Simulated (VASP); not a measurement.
Level of theory: PBE GGA, VASP's PBE PAW potentials (set 64) (plane waves; VASP).

Input for VASP

File KPOINTS:
```
Automatic
0
Gamma
 6 6 1
```

POSCAR:
```
Ni3Al(111) slab
1
    5.0443603585     0.0000000000     0.0000000000
   -2.5221801793     4.3685443870     0.0000000000
    0.0000000000     0.0000000000    25.2837399916
Al Ni
5 15
Direct
  0.3333330000   0.6666670000   0.3357436310
  0.6666670000   0.3333330000   0.4187298923
  0.0000000000   0.0000000000   0.5000000000
  0.3333330000   0.6666670000   0.5812701077
  0.6666670000   0.3333330000   0.6642563690
  0.8338865550   0.1661134450   0.3392073772
  0.8338865550   0.6677741101   0.3392073772
  0.3322258899   0.1661134450   0.3392073772
  0.1678698600   0.8321301400   0.4187463322
  0.1678698600   0.3357387200   0.4187463322
  0.6642612800   0.8321301400   0.4187463322
  0.5000000000   0.5000000000   0.5000000000
  0.5000000000   0.0000000000   0.5000000000
  0.0000000000   0.5000000000   0.5000000000
  0.8321301400   0.1678698600   0.5812536678
  0.8321301400   0.6642612800   0.5812536678
  0.3357387200   0.1678698600   0.5812536678
  0.1661134450   0.8338865550   0.6607926228
  0.1661134450   0.3322258899   0.6607926228
  0.6677741101   0.8338865550   0.6607926228
```

### INCAR
```
SYSTEM = Ni3Al(111) slab
PREC = Normal
ENCUT = 400
EDIFF = 1E-5
NELM = 100
ALGO = Normal
LREAL = Auto
LASPH = .TRUE.
ISMEAR = 1
SIGMA = 0.1
GGA = PE
LMAXMIX = 4
ISPIN = 2
MAGMOM = 0.0 0.0 0.0 0.0 0.0 0.5 0.5 0.5 0.5 0.5 0.5 0.5 0.5 0.5 0.5 0.5 0.5 0.5 0.5 0.5
LORBIT = 10
LWAVE = .TRUE.
LCHARG = .FALSE.
NELMIN = 4
LDIPOL = .TRUE.
IDIPOL = 3
DIPOL = 0.5 0.5 0.5
IBRION = 2
ISIF = 2
NSW = 120
EDIFFG = -0.03
```

POTCAR, in this order: Al Ni (PBE.64 set). Program: vasp_std.

The resulting files:

OSZICAR:
```
...
DAV:  14    -0.103600686012E+03   -0.39890E-01   -0.85436E-03  3577   0.593E-01    0.608E+00
DAV:  15    -0.104120264079E+03   -0.51958E+00   -0.44143E-01  3240   0.569E+00    0.752E+00
DAV:  16    -0.104060851074E+03    0.59413E-01   -0.56456E-01  3594   0.762E+00    0.666E+00
DAV:  17    -0.103958060767E+03    0.10279E+00   -0.16321E-01  3730   0.281E+00    0.586E+00
DAV:  18    -0.103851890522E+03    0.10617E+00   -0.30802E-02  4081   0.147E+00    0.521E+00
DAV:  19    -0.103784908434E+03    0.66982E-01   -0.17233E-02  3664   0.957E-01    0.459E+00
DAV:  20    -0.103743120101E+03    0.41788E-01   -0.18967E-02  3515   0.124E+00    0.357E+00
DAV:  21    -0.103777029499E+03   -0.33909E-01   -0.34518E-02  3050   0.145E+00    0.232E+00
DAV:  22    -0.103905425344E+03   -0.12840E+00   -0.72809E-02  2988   0.190E+00    0.992E-01
DAV:  23    -0.104051137099E+03   -0.14571E+00   -0.33633E-02  3551   0.161E+00    0.999E-01
DAV:  24    -0.104156014109E+03   -0.10488E+00   -0.36499E-02  3079   0.680E-01    0.688E-01
DAV:  25    -0.104208248331E+03   -0.52234E-01   -0.16343E-02  3115   0.819E-01    0.570E-01
DAV:  26    -0.104244473138E+03   -0.36225E-01   -0.12759E-02  3043   0.513E-01    0.463E-01
DAV:  27    -0.104269717376E+03   -0.25244E-01   -0.54325E-03  3120   0.332E-01    0.398E-01
DAV:  28    -0.104288100560E+03   -0.18383E-01   -0.17203E-03  3082   0.193E-01    0.323E-01
DAV:  29    -0.104319035006E+03   -0.30934E-01   -0.23176E-03  3064   0.338E-01    0.122E-01
DAV:  30    -0.104337733546E+03   -0.18699E-01   -0.50112E-04  3474   0.146E-01    0.620E-02
DAV:  31    -0.104351662532E+03   -0.13929E-01   -0.34033E-04  3070   0.109E-01    0.532E-02
DAV:  32    -0.104363566000E+03   -0.11903E-01   -0.39898E-04  3054   0.105E-01    0.545E-02
DAV:  33    -0.104365915368E+03   -0.23494E-02   -0.82478E-05  3039   0.642E-02    0.396E-02
DAV:  34    -0.104368203482E+03   -0.22881E-02   -0.12048E-04  2975   0.565E-02    0.205E-02
DAV:  35    -0.104369683720E+03   -0.14802E-02   -0.67666E-05  2565   0.214E-02    0.146E-02
DAV:  36    -0.104370416735E+03   -0.73302E-03   -0.31501E-05  2282   0.226E-02    0.109E-02
DAV:  37    -0.104370793508E+03   -0.37677E-03   -0.91378E-06  2049   0.179E-02    0.442E-03
DAV:  38    -0.104370971197E+03   -0.17769E-03   -0.25681E-06  1842   0.637E-03    0.304E-03
DAV:  39    -0.104371131979E+03   -0.16078E-03   -0.13227E-06  1909   0.497E-03    0.560E-03
DAV:  40    -0.104371166731E+03   -0.34752E-04   -0.46528E-07  1794   0.318E-03    0.506E-03
DAV:  41    -0.104371187561E+03   -0.20830E-04   -0.49139E-07  1786   0.388E-03    0.283E-03
DAV:  42    -0.104371194603E+03   -0.70419E-05   -0.22841E-07  1731   0.271E-03
   1 F= -.10437119E+03 E0= -.10437145E+03  d E =-.104371E+03  mag=     3.3155
       N       E                     dE             d eps       ncg     rms          rms(c)
DAV:   1    -0.104372857110E+03   -0.16695E-02   -0.43849E-01  2926   0.205E+00    0.987E-02
DAV:   2    -0.104373703338E+03   -0.84623E-03   -0.50752E-03  3852   0.755E-01    0.327E-01
DAV:   3    -0.104373271090E+03    0.43225E-03   -0.24265E-03  3300   0.793E-01    0.982E-02
DAV:   4    -0.104373336670E+03   -0.65580E-04   -0.51800E-04  3434   0.316E-01    0.115E-01
DAV:   5    -0.104373272781E+03    0.63889E-04   -0.28848E-04  3226   0.272E-01    0.405E-02
DAV:   6    -0.104373274009E+03   -0.12280E-05   -0.46557E-05  2458   0.745E-02
   2 F= -.10437327E+03 E0= -.10437352E+03  d E =-.207941E-02  mag=     3.3149
       N       E                     dE             d eps       ncg     rms          rms(c)
DAV:   1    -0.104373270354E+03    0.24269E-05   -0.66217E-01  2884   0.252E+00    0.119E-01
DAV:   2    -0.104374427790E+03   -0.11574E-02   -0.74993E-03  3827   0.876E-01    0.366E-01
DAV:   3    -0.104373932146E+03    0.49564E-03   -0.33898E-03  3214   0.925E-01    0.125E-01
DAV:   4    -0.104374019821E+03   -0.87674E-04   -0.81203E-04  3452   0.408E-01    0.150E-01
DAV:   5    -0.104373905280E+03    0.11454E-03   -0.45060E-04  3273   0.341E-01    0.471E-02
DAV:   6    -0.104373907915E+03   -0.26353E-05   -0.73723E-05  3023   0.835E-02
   3 F= -.10437391E+03 E0= -.10437413E+03  d E =-.271331E-02  mag=     3.3140
       N       E                     dE             d eps       ncg     rms          rms(c)
DAV:   1    -0.104373935263E+03   -0.29983E-04   -0.31212E-02  2954   0.548E-01    0.330E-02
DAV:   2    -0.104374067435E+03   -0.13217E-03   -0.50052E-04  3975   0.306E-01    0.147E-01
DAV:   3    -0.104373954118E+03    0.11332E-03   -0.32413E-04  3386   0.311E-01    0.261E-02
DAV:   4    -0.104373964886E+03   -0.10767E-04   -0.30163E-05  1961   0.589E-02    0.137E-02
DAV:   5    -0.104373967689E+03   -0.28035E-05   -0.15001E-05  1694   0.586E-02
   4 F= -.10437397E+03 E0= -.10437420E+03  d E =-.277309E-02  mag=     3.3138
       N       E                     dE             d eps       ncg     rms          rms(c)
DAV:   1    -0.104374929466E+03   -0.96458E-03   -0.18976E-01  2898   0.135E+00    0.102E-01
DAV:   2    -0.104377706231E+03   -0.27768E-02   -0.72167E-03  3787   0.144E+00    0.702E-01
DAV:   3    -0.104374927550E+03    0.27787E-02   -0.45725E-03  3502   0.124E+00    0.519E-02
DAV:   4    -0.104375074932E+03   -0.14738E-03   -0.60052E-04  4294   0.215E-01    0.818E-02
DAV:   5    -0.104375050717E+03    0.24215E-04   -0.20759E-04  3188   0.214E-01    0.291E-02
DAV:   6    -0.104375045687E+03    0.50302E-05   -0.29937E-05  2158   0.404E-02
   5 F= -.10437505E+03 E0= -.10437524E+03  d E =-.107800E-02  mag=     3.3118
       N       E                     dE             d eps       ncg     rms          rms(c)
DAV:   1    -0.104374002746E+03    0.10480E-02   -0.16228E+00  2898   0.394E+00    0.288E-01
DAV:   2    -0.104395111917E+03   -0.21109E-01   -0.57368E-02  3758   0.398E+00    0.189E+00
DAV:   3    -0.104374468989E+03    0.20643E-01   -0.36938E-02  3470   0.343E+00    0.160E-01
DAV:   4    -0.104375385387E+03   -0.91640E-03   -0.52944E-03  4293   0.685E-01    0.254E-01
DAV:   5    -0.104375080910E+03    0.30448E-03   -0.17893E-03  3259   0.624E-01    0.786E-02
DAV:   6    -0.104375047085E+03    0.33825E-04   -0.30288E-04  3242   0.124E-01    0.434E-02
DAV:   7    -0.104375013013E+03    0.34072E-04   -0.10621E-04  3202   0.754E-02    0.297E-02
DAV:   8    -0.104375019414E+03   -0.64002E-05   -0.32702E-05  2345   0.451E-02
   6 F= -.10437502E+03 E0= -.10437511E+03  d E =-.105172E-02  mag=     3.3042
       N       E                     dE             d eps       ncg     rms          rms(c)
DAV:   1    -0.104375394878E+03   -0.38186E-03   -0.40378E-01  2884   0.197E+00    0.136E-01
DAV:   2    -0.104380279825E+03   -0.48849E-02   -0.12763E-02  3965   0.187E+00    0.938E-01
DAV:   3    -0.104375503696E+03    0.47761E-02   -0.78634E-03  3435   0.159E+00    0.764E-02
DAV:   4    -0.104375776520E+03   -0.27282E-03   -0.11888E-03  4284   0.313E-01    0.119E-01
DAV:   5    -0.104375730288E+03    0.46232E-04   -0.42037E-04  3222   0.305E-01    0.408E-02
DAV:   6    -0.104375752217E+03   -0.21929E-04   -0.68202E-05  3008   0.632E-02    0.185E-02
DAV:   7    -0.104375772548E+03   -0.20331E-04   -0.10786E-05  1825   0.341E-02    0.154E-02
DAV:   8    -0.104375777870E+03   -0.53222E-05   -0.76271E-06  1687   0.254E-02
   7 F= -.10437578E+03 E0= -.10437592E+03  d E =-.181018E-02  mag=     3.3023
       N       E                     dE             d eps       ncg     rms          rms(c)
DAV:   1    -0.104375968192E+03   -0.19564E-03   -0.30509E-01  2905   0.169E+00    0.998E-02
DAV:   2    -0.104378040405E+03   -0.20722E-02   -0.64868E-03  4103   0.124E+00    0.593E-01
DAV:   3    -0.104376115925E+03    0.19245E-02   -0.38334E-03  3376   0.109E+00    0.639E-02
DAV:   4    -0.104376248698E+03   -0.13277E-03   -0.76590E-04  4236   0.298E-01    0.109E-01
DAV:   5    -0.104376184730E+03    0.63968E-04   -0.28490E-04  3187   0.248E-01    0.300E-02
DAV:   6    -0.104376158650E+03    0.26081E-04   -0.50309E-05  2819   0.389E-02    0.157E-02
DAV:   7    -0.104376154215E+03    0.44347E-05   -0.78340E-06  1739   0.392E-02
   8 F= -.10437615E+03 E0= -.10437632E+03  d E =-.376345E-03  mag=     3.2954
```

### OUTCAR
```
------------------------ aborting loop because EDIFF is reached ----------------------------------------
  FORCE on cell =-STRESS in cart. coord.  units (eV):
  Direction    XX          YY          ZZ          XY          YZ          ZX
  --------------------------------------------------------------------------------------
  Total       -5.0199656     -5.0199659      0.1711483      0.0000000     -0.0000000      0.0000000
  in kB      -14.4353443    -14.4353454      0.4921517      0.0000000     -0.0000000      0.0000000
  external PRESSURE =      -9.4595127 kB  Pullay stress =       0.0000000 kB
  volume of cell :      557.17
      direct lattice vectors                 reciprocal lattice vectors
     5.044360358  0.000000000  0.000000000     0.198241190  0.114454600  0.000000000
    -2.522180179  4.368544387  0.000000000     0.000000000  0.228909200  0.000000000
     0.000000000  0.000000000 25.283739992     0.000000000  0.000000000  0.039551111
 POSITION                                       TOTAL-FORCE (eV/Angst)
 -----------------------------------------------------------------------------------
     -0.00000      2.91236      8.51130         0.000000     -0.000000     -0.002877
      2.52218      1.45618     10.59852         0.000000     -0.000000     -0.018264
      0.00000      0.00000     12.64187         0.000000     -0.000000      0.000000
     -0.00000      2.91236     14.68522         0.000000     -0.000000      0.018264
      2.52218      1.45618     16.77244         0.000000     -0.000000      0.002877
      3.78514      0.72701      8.58566        -0.001910      0.001103     -0.003544
      2.52218      2.91453      8.58566         0.000000     -0.002206     -0.003544
      1.25922      0.72701      8.58566         0.001910      0.001103     -0.003544
     -1.25678      3.63796     10.59277        -0.003849      0.002222      0.000988
      0.00000      1.46116     10.59277         0.000000     -0.004445      0.000988
      1.25678      3.63796     10.59277         0.003849      0.002222      0.000988
      1.26109      2.18427     12.64187         0.000000     -0.000000      0.000000
      2.52218      0.00000     12.64187         0.000000     -0.000000      0.000000
     -1.26109      2.18427     12.64187         0.000000     -0.000000      0.000000
      3.77896      0.73058     14.69097         0.003849     -0.002222     -0.000988
      2.52218      2.90739     14.69097        -0.000000      0.004445     -0.000988
      1.26540      0.73058     14.69097        -0.003849     -0.002222     -0.000988
     -1.26296      3.64153     16.69808         0.001910     -0.001103      0.003544
      0.00000      1.45402     16.69808        -0.000000      0.002206      0.003544
      1.26296      3.64153     16.69808        -0.001910     -0.001103      0.003544
 -----------------------------------------------------------------------------------
    total drift:                                0.000000      0.000000      0.000000
  FREE ENERGIE OF THE ION-ELECTRON SYSTEM (eV)
  ---------------------------------------------------
  free  energy   TOTEN  =      -104.3761542150 eV

  energy  without entropy=     -104.3766591330  energy(sigma->0) =     -104.37632252

 total charge

# of ion       s       p       d       tot
------------------------------------------
    1        0.436   0.357   0.000   0.792
    2        0.406   0.396   0.000   0.802
    3        0.406   0.395   0.000   0.801
    4        0.406   0.396   0.000   0.802
    5        0.436   0.357   0.000   0.792
    6        0.480   0.398   8.378   9.255
    7        0.480   0.398   8.378   9.255
    8        0.480   0.398   8.378   9.255
    9        0.491   0.513   8.382   9.386
   10        0.491   0.513   8.382   9.386
   11        0.491   0.513   8.382   9.386
   12        0.493   0.519   8.375   9.386
   13        0.493   0.519   8.375   9.386
   14        0.493   0.519   8.375   9.386
   15        0.491   0.513   8.382   9.386
   16        0.491   0.513   8.382   9.386
   17        0.491   0.513   8.382   9.386
   18        0.480   0.398   8.378   9.255
   19        0.480   0.398   8.378   9.255
   20        0.480   0.398   8.378   9.255
--------------------------------------------------
tot          9.394   8.922 125.682 143.998

 magnetization (x)

# of ion       s       p       d       tot
------------------------------------------
    1       -0.003  -0.009   0.000  -0.011
    2       -0.001  -0.008   0.000  -0.008
    3       -0.002  -0.008   0.000  -0.011
    4       -0.001  -0.008   0.000  -0.008
    5       -0.003  -0.009   0.000  -0.011
    6       -0.001  -0.006   0.212   0.205
    7       -0.001  -0.006   0.212   0.205
    8       -0.001  -0.006   0.212   0.205
    9       -0.004  -0.012   0.276   0.260
   10       -0.004  -0.012   0.276   0.260
   11       -0.004  -0.012   0.276   0.260
   12       -0.003  -0.011   0.266   0.252
   13       -0.003  -0.011   0.266   0.252
   14       -0.003  -0.011   0.266   0.252
   15       -0.004  -0.012   0.276   0.260
   16       -0.004  -0.012   0.276   0.260
   17       -0.004  -0.012   0.276   0.260
   18       -0.001  -0.006   0.212   0.205
   19       -0.001  -0.006   0.212   0.205
   20       -0.001  -0.006   0.212   0.205
--------------------------------------------------
tot         -0.047  -0.180   3.726   3.500

 reached required accuracy - stopping structural energy minimisation
```
(Selected blocks of OUTCAR.)

CONTCAR:
```
Ni3Al(111) slab
   1.00000000000000
     5.0443603584999996    0.0000000000000000    0.0000000000000000
    -2.5221801792999998    4.3685443870000000    0.0000000000000000
     0.0000000000000000    0.0000000000000000   25.2837399916000010
  Al              Ni
     5    15
Direct
     0.3333330000000032    0.6666669999999968    0.3366313920593276
     0.6666669999999968    0.3333330000000032    0.4191831832023751
     0.0000000000000000    0.0000000000000000    0.5000000000000000
     0.3333330000000032    0.6666669999999968    0.5808168167976249
     0.6666669999999968    0.3333330000000032    0.6633686079406723
     0.8335804439319846    0.1664195560680154    0.3395722998498925
     0.8335804439319846    0.6671618879639685    0.3395722998498925
     0.3328381120360315    0.1664195560680154    0.3395722998498925
     0.1672368020022749    0.8327631979977250    0.4189559016043659
     0.1672368020022749    0.3344726040045453    0.4189559016043659
     0.6655273959954547    0.8327631979977250    0.4189559016043659
     0.5000000000000000    0.5000000000000000    0.5000000000000000
     0.5000000000000000    0.0000000000000000    0.5000000000000000
     0.0000000000000000    0.5000000000000000    0.5000000000000000
     0.8327631979977250    0.1672368020022749    0.5810440983956342
     0.8327631979977250    0.6655273959954547    0.5810440983956342
     0.3344726040045453    0.1672368020022749    0.5810440983956342
     0.1664195560680154    0.8335804439319846    0.6604277001501074
     0.1664195560680154    0.3328381120360315    0.6604277001501074
     0.6671618879639685    0.8335804439319846    0.6604277001501074
```

### OUTCAR
```
 val. band max:        1.0866168880   @ k =   0.0000   0.0000   0.0000

 cond. band min:       1.0908897602   @ k =   0.0000   0.0000   0.0000


 Fermi energy:         1.0881574129

 spin component 1

 k-point     1 :       0.0000    0.0000    0.0000
  band No.  band energies     occupation
      1      -8.6042      1.00000
      2      -7.7017      1.00000
      3      -6.3491      1.00000
      4      -4.9396      1.00000
      5      -4.5025      1.00000
      6      -3.2730      1.00000
      7      -3.1870      1.00000
      8      -3.1041      1.00000
      9      -2.8153      1.00000
     10      -2.8153      1.00000
     11      -2.7863      1.00000
     12      -2.7360      1.00000
     13      -2.5982      1.00000
     14      -2.5982      1.00000
     15      -2.5859      1.00000
     16      -2.5859      1.00000
     17      -2.1785      1.00000
     18      -2.1750      1.00000
     19      -2.1750      1.00000
     20      -2.1678      1.00000
     21      -2.1678      1.00000
     22      -2.1609      1.00000
     23      -2.1609      1.00000
     24      -2.0442      1.00000
     25      -1.8629      1.00000
     26      -1.8629      1.00000
     27      -1.8065      1.00000
     28      -1.5337      1.00000
     29      -1.5337      1.00000
     30      -1.4073      1.00000
     31      -1.2965      1.00000
     32      -1.2965      1.00000
     33      -1.1363      1.00000
     34      -1.0237      1.00000
     35      -1.0237      1.00000
     36      -0.9322      1.00000
     37      -0.9093      1.00000
     38      -0.9093      1.00000
     39      -0.8975      1.00000
     40      -0.7203      1.00000
     41      -0.7203      1.00000
     42      -0.5874      1.00000
     43      -0.5751      1.00000
     44      -0.5162      1.00000
     45      -0.3738      1.00000
     46      -0.3738      1.00000
     47      -0.3601      1.00000
     48      -0.3601      1.00000
     49      -0.3300      1.00000
...
```

The cell is a thin slab with vacuum, built from Ni3Al (L1_2): (111) face.
